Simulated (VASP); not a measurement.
# AlC62 (a cell with a defect) in VASP: notebook, part 2 of 2

VASP 6.6.1.

### 3 Single point, HSE06, collinear spin

POSCAR reads:

```
AlC62
1.0
    7.1076060000      0.0000000000      0.0000000000
    0.0000000000      7.1076060000      0.0000000000
    0.0000000000      0.0000000000      7.1076060000
C Al
62 1
Direct
    0.0004790207     -0.0000971904     -0.0012616953
   -0.0016123767      0.2488399705      0.2467694700
    0.2494161073     -0.0021884097      0.2467692037
    0.2515112008      0.2509355039     -0.0029392380
    0.1255782112      0.1250024557      0.1222079606
    0.1221379416      0.3730849191      0.3708763915
    0.3736614925      0.1215606261      0.3708768334
    0.3751810922      0.3746053852      0.1237128831
   -0.0003627764     -0.0009392139      0.4992848957
    0.0021574530      0.2509349899      0.7477062766
    0.2515112599      0.0015812395      0.7477057877
    0.2432018833      0.2426247271      0.4861150856
    0.1269568063      0.1263802336      0.6213548178
    0.1269584471      0.3772856600      0.8722595575
    0.3778616277      0.1263816752      0.8722599517
   -0.0003627683      0.4993562318     -0.0004199743
   -0.0021857603      0.7486698825      0.2499719566
    0.2464845612      0.5005834026      0.2465313698
    0.2494157365      0.7518717805      0.0008291801
    0.1223767120      0.6248325436      0.1227826250
    0.1223761993      0.8758594833      0.3738090218
    0.3617210318      0.6310457610      0.3675957860
    0.3748908132      0.8746113037      0.1240296129
   -0.0006788940      0.4990653017      0.4995754782
   -0.0016113239      0.7518709163      0.7498019856
    0.2432036663      0.5125241962      0.7560148572
    0.2464837902      0.7521096849      0.4980571424
    0.1221387433      0.6277626051      0.6255558457
    0.1255783119      0.8764336999      0.8736393717
    0.3736611267      0.6277632312      0.8770797911
    0.3751813738      0.8749282643      0.6240350976
    0.4999325103     -0.0009393097     -0.0004197326
    0.5011590751      0.2459082901      0.2465319214
    0.7492453320     -0.0027614217      0.2499725185
    0.7524476713      0.2488396123      0.0008298164
    0.6254081419      0.1218005446      0.1227825148
    0.6316245842      0.3611437086      0.3675943543
    0.8764359636      0.1217994828      0.3738092790
    0.8751876812      0.3743143400      0.1240296181
    0.4996419636     -0.0012564652      0.4995749717
    0.5131012489      0.2426255672      0.7560165047
    0.7524471759     -0.0021879022      0.7498017461
    0.7526867980      0.2459070881      0.4980577436
    0.6283388052      0.1215615686      0.6255552658
    0.6283399118      0.3730850481      0.8770795979
    0.8770090160      0.1250024756      0.8736394045
    0.8755055640      0.3746049971      0.6240358248
    0.4996415902      0.4990653000     -0.0001024990
    0.4969611144      0.7472894937      0.2513518673
    0.7478671604      0.4963850209      0.2513512319
    0.7492450337      0.7486690608      0.0014027435
    0.6233113246      0.6227349535      0.1265510854
    0.6233116289      0.8720906080      0.3759061259
    0.8726675926      0.6227351740      0.3759061288
    0.8743449088      0.8737689074      0.1248721489
    0.5011591008      0.7521085797      0.7527314047
    0.7526859460      0.5005826106      0.7527318411
    0.7478659512      0.7472888278      0.5022559154
    0.6316232664      0.6310455834      0.6374950492
    0.6254083770      0.8758584285      0.8768401548
    0.8764344892      0.6248324722      0.8768406280
    0.8751876306      0.8746112860      0.6243267355
    0.4374116283      0.4368322319      0.5618052024
```

INCAR.step1 reads:

```
ALGO = Normal ; EDIFF = 1E-5
ENCUT = 520 ; GGA = PE
ISIF = 2 ; ISMEAR = -1
ISPIN = 2 ; LASPH = T
LCHARG = F ; LORBIT = 11
LREAL = Auto ; LUSENCCL = F
LWAVE = T ; MAGMOM = 0 0.01 0.01 0 0 0.01 0.01 0 0.02 0 0 0.12 0 0 0 0.02 0 0.01 0.01 0.01 0.01 0.12 0.02 0 0.01 0.12 0.01 0.01 0 0.01 0 0.02 0.01 0 0.01 0.01 0.12 0.01 0.02 0 0.12 0.01 0.01 0.01 0.01 0 0 0 0 0 0 0 0 0 0 0.01 0.01 0 0.12 0.01 0.01 0.02 0.05
NBANDS = 166 ; NELECT = 252.0
NELM = 150 ; NUPDOWN = 2.0
PREC = Accurate ; SIGMA = 0.01
```

INCAR.step2 reads:

```
ALGO = Normal ; EDIFF = 1E-7
ENCUT = 520 ; GGA = PE
HFSCREEN = 0.2079 ; ISIF = 2
ISMEAR = -1 ; ISPIN = 2
ISTART = 1 ; LASPH = T
LCHARG = F ; LHFCALC = T
LORBIT = 11 ; LREAL = Auto
LUSENCCL = F ; LWAVE = F
MAGMOM = 0 0.01 0.01 0 0 0.01 0.01 0 0.02 0 0 0.12 0 0 0 0.02 0 0.01 0.01 0.01 0.01 0.12 0.02 0 0.01 0.12 0.01 0.01 0 0.01 0 0.02 0.01 0 0.01 0.01 0.12 0.01 0.02 0 0.12 0.01 0.01 0.01 0.01 0 0 0 0 0 0 0 0 0 0 0.01 0.01 0 0.12 0.01 0.01 0.02 0.05 ; NBANDS = 166
NELECT = 252.0 ; NELM = 150
NUPDOWN = 2.0 ; PREC = Accurate
PRECFOCK = Fast ; SIGMA = 0.01
```

KPOINTS reads:

```
k-points
0
Gamma
  1 1 1
```

Potentials or basis: VASP PAW PBE potentials, release 64 (C, Al).

Command:

```console
> cat potpaw_PBE.64/C/POTCAR potpaw_PBE.64/Al/POTCAR > POTCAR
> cp INCAR.step1 INCAR
> mpirun -np 1 vasp_gam > vasp.out
> cp INCAR.step2 INCAR
> mpirun -np 1 vasp_gam > vasp.out
```

Wall time 11 min (1 × NVIDIA H100 80GB with 1 thread of AMD EPYC 7R13 (Zen 3), shared host); peak memory 1.4 GiB.

The run converged. Its results:

```
Free energy                                           : -635.7573 eV
Largest force                                         : 0.349 eV/Å
Net moment                                            : 2.00 μB per cell
Site moments                                          : C +0.01, +0.02, +0.00, +0.16, -0.00 (each value once); Al -0.04 μB
Valence electrons inside the program's atomic spheres : C 2.60, 2.61, 2.59, 2.62, 2.63 (each value once); Al 1.03
```

Forces in eV/Å, atoms in the order of the input:
```
C   -0.049 -0.049  0.049
C   -0.094 -0.061  0.091
C   -0.061 -0.094  0.091
C    0.000  0.000  0.087
C    0.068  0.068 -0.006
C    0.119  0.005 -0.093
C    0.005  0.119 -0.093
C   -0.033 -0.033 -0.069
C   -0.181 -0.181 -0.055
C   -0.087  0.000  0.000
C    0.000 -0.087  0.000
C    0.137  0.137 -0.215
C    0.244  0.244  0.054
C    0.244 -0.054 -0.244
C   -0.054  0.244 -0.244
C   -0.181  0.055  0.181
C   -0.006 -0.068  0.068
C   -0.093 -0.005  0.119
C   -0.061 -0.091  0.094
C    0.091  0.061 -0.094
C    0.091  0.094 -0.061
C   -0.215 -0.137  0.137
C   -0.055  0.181 -0.181
C   -0.069  0.033 -0.033
C   -0.094 -0.091  0.061
C    0.137  0.215 -0.137
C   -0.093 -0.119  0.005
C    0.119  0.093 -0.005
C    0.068  0.006 -0.068
C    0.005  0.093 -0.119
C   -0.033  0.069  0.033
C    0.055 -0.181  0.181
C   -0.005 -0.093  0.119
C   -0.068 -0.006  0.068
C   -0.091 -0.061  0.094
C    0.061  0.091 -0.094
C   -0.137 -0.215  0.137
C    0.094  0.091 -0.061
C    0.181 -0.055 -0.181
C    0.033 -0.069 -0.033
C    0.215  0.137 -0.137
C   -0.091 -0.094  0.061
C   -0.119 -0.093  0.005
C    0.093  0.119 -0.005
C    0.093  0.005 -0.119
C    0.006  0.068 -0.068
C    0.069 -0.033  0.033
C    0.033  0.033  0.069
C    0.054 -0.244  0.244
C   -0.244  0.054  0.244
C   -0.068 -0.068  0.006
C    0.000  0.000 -0.087
C    0.000  0.087  0.000
C    0.087  0.000  0.000
C    0.049  0.049 -0.049
C   -0.005 -0.119  0.093
C   -0.119 -0.005  0.093
C   -0.244 -0.244 -0.054
C   -0.137 -0.137  0.215
C    0.061  0.094 -0.091
C    0.094  0.061 -0.091
C    0.181  0.181  0.055
Al   0.000  0.000  0.000
```

Caveat: the k points lie up to 0.88 Å⁻¹ apart, too coarse for converged energies, forces and pressures; the cell carries a net charge on a neutralising background, which shifts energy and pressure; the PAW data sets were made with another functional, which shifts forces and pressure a little; the total moment is fixed, so each spin has its own Fermi level and the state may be an excited one.

### 4 Single point, HSE06, collinear spin

POSCAR is that of step 3.

INCAR.step1 reads:

```
PREC = Accurate
ENCUT = 520
EDIFF = 1E-5
ISMEAR = -1
SIGMA = 0.01
LREAL = Auto
LASPH = True
NELM = 150
ALGO = Normal
ISIF = 2
LWAVE = True
LCHARG = False
ISPIN = 2
MAGMOM = 0 0.02 0.02 0 0 0.01 0.01 0 0.02 0 0 0.13 0 0 0 0.02 0 0.01 0.02 0.02 0.02 0.13 0.02 0 0.02 0.13 0.01 0.01 0 0.01 0 0.02 0.01 0 0.02 0.02 0.13 0.02 0.02 0 0.13 0.02 0.01 0.01 0.01 0 0 0 0 0 0 0 0 0 0 0.01 0.01 0 0.13 0.02 0.02 0.02 0.02
LORBIT = 11
NUPDOWN = 2.0
GGA = PE
NELECT = 252.0
NBANDS = 166
LUSENCCL = False
```

INCAR.step2 reads:

```
PREC = Accurate
ENCUT = 520
EDIFF = 1E-6
ISMEAR = -1
SIGMA = 0.01
LREAL = Auto
LASPH = True
NELM = 150
ALGO = Normal
ISIF = 2
LWAVE = False
LCHARG = False
ISPIN = 2
MAGMOM = 0 0.02 0.02 0 0 0.01 0.01 0 0.02 0 0 0.13 0 0 0 0.02 0 0.01 0.02 0.02 0.02 0.13 0.02 0 0.02 0.13 0.01 0.01 0 0.01 0 0.02 0.01 0 0.02 0.02 0.13 0.02 0.02 0 0.13 0.02 0.01 0.01 0.01 0 0 0 0 0 0 0 0 0 0 0.01 0.01 0 0.13 0.02 0.02 0.02 0.02
LORBIT = 11
NUPDOWN = 2.0
GGA = PE
LHFCALC = True
HFSCREEN = 0.2079
PRECFOCK = Fast
ISTART = 1
NELECT = 252.0
NBANDS = 166
LUSENCCL = False
```

KPOINTS reads:

```
regular mesh
0
Gamma
  1 1 1
```

Command:

```console
> cat potpaw_PBE.64/C/POTCAR potpaw_PBE.64/Al/POTCAR > POTCAR
> cp INCAR.step1 INCAR
> mpirun -np 1 vasp_gam > vasp.out
> cp INCAR.step2 INCAR
> mpirun -np 1 vasp_gam > vasp.out
```

Run time: 8.1 min. Hardware: 1 × NVIDIA H100 80GB with 1 thread of AMD EPYC 7R13 (Zen 3), shared host; peak memory 1.4 GiB.

It converged, with:

```yaml
Free_energy: -635.7573 eV
Largest_force: 0.349 eV/Å
Net_moment: 2.00 μB per cell
Site_moments: C +0.01, +0.02, +0.00, +0.16, -0.00 (each value once); Al -0.04 μB
Valence_electrons_inside_the_program's_atomic_spheres: C 2.60, 2.61, 2.59, 2.62, 2.63 (each value once); Al 1.03
```

Forces on the atoms (eV/Å):
```
C   -0.049 -0.049  0.049
C   -0.094 -0.061  0.091
C   -0.061 -0.094  0.091
C    0.000  0.000  0.087
C    0.068  0.068 -0.006
C    0.119  0.005 -0.093
C    0.005  0.119 -0.093
C   -0.033 -0.033 -0.069
C   -0.181 -0.181 -0.055
C   -0.087  0.000  0.000
C    0.000 -0.087  0.000
C    0.137  0.137 -0.215
C    0.244  0.244  0.054
C    0.244 -0.054 -0.244
C   -0.054  0.244 -0.244
C   -0.181  0.055  0.181
C   -0.006 -0.068  0.068
C   -0.093 -0.005  0.119
C   -0.061 -0.091  0.094
C    0.091  0.061 -0.094
C    0.091  0.094 -0.061
C   -0.215 -0.137  0.137
C   -0.055  0.181 -0.181
C   -0.069  0.033 -0.033
C   -0.094 -0.091  0.061
C    0.137  0.215 -0.137
C   -0.093 -0.119  0.005
C    0.119  0.093 -0.005
C    0.068  0.006 -0.068
C    0.005  0.093 -0.119
C   -0.033  0.069  0.033
C    0.055 -0.181  0.181
C   -0.005 -0.093  0.119
C   -0.068 -0.006  0.068
C   -0.091 -0.061  0.094
C    0.061  0.091 -0.094
C   -0.137 -0.215  0.137
C    0.094  0.091 -0.061
C    0.181 -0.055 -0.181
C    0.033 -0.069 -0.033
C    0.215  0.137 -0.137
C   -0.091 -0.094  0.061
C   -0.119 -0.093  0.005
C    0.093  0.119 -0.005
C    0.093  0.005 -0.119
C    0.006  0.068 -0.068
C    0.069 -0.033  0.033
C    0.033  0.033  0.069
C    0.054 -0.244  0.244
C   -0.244  0.054  0.244
C   -0.068 -0.068  0.006
C    0.000  0.000 -0.087
C    0.000  0.087  0.000
C    0.087  0.000  0.000
C    0.049  0.049 -0.049
C   -0.005 -0.119  0.093
C   -0.119 -0.005  0.093
C   -0.244 -0.244 -0.054
C   -0.137 -0.137  0.215
C    0.061  0.094 -0.091
C    0.094  0.061 -0.091
C    0.181  0.181  0.055
Al   0.000  0.000  0.000
```

Caveat: the k points lie up to 0.88 Å⁻¹ apart, too coarse for converged energies, forces and pressures; the cell carries a net charge on a neutralising background, which shifts energy and pressure; the PAW data sets were made with another functional, which shifts forces and pressure a little; the total moment is fixed, so each spin has its own Fermi level and the state may be an excited one.
